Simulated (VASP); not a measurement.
Method: PBE GGA, VASP's PBE PAW potentials (set 64) (plane waves; VASP).

VASP ran on this input.

File KPOINTS:
```
K-points
0
gamma
8 8 8
```

### POSCAR
```
LiI
1
    0.0000000000     3.0398039185     3.0398039185
    3.0398039185     0.0000000000     3.0398039185
    3.0398039185     3.0398039185     0.0000000000
Li I
1 1
Direct
  0.0000000000   0.0000000000   0.0000000000
  0.5000000000   0.5000000000   0.5000000000
```

INCAR:
```
LREAL=.FALSE.   ! projection in real space or not
EDIFF=1E-7   ! SCF stop (eV)
LCHARG=.FALSE.
LASPH=.TRUE.
PREC=Accurate
NELM=100
SYSTEM=LiI
LWAVE=.FALSE.
ENCUT=520
LMAXMIX=4   ! l cut-off of mixed one-centre charges
SIGMA=0.05
ALGO=Normal   ! blocked Davidson
GGA=PE   ! PBE
ISIF=2   ! forces and stress, cell fixed
ISMEAR=0
```

POTCAR, in this order: Li_sv I (PBE.64 set). Program: vasp_std.

**Question.** What will the output report for the number of irreducible k-points (NKPTS), largest plane-wave count, number of space-group operations, FFT grid (NGX, NGY, NGZ)?

**Answer.** 
```yaml
number of irreducible k-points (NKPTS): 29
largest_plane_wave_count: 1540
number_of_space_group_operations: 48
FFT grid (NGX, NGY, NGZ): 32 × 32 × 32
```

The compound is LiI in the rock salt structure. This cell is one point of a volume scan, at 1.03 of the reference volume.
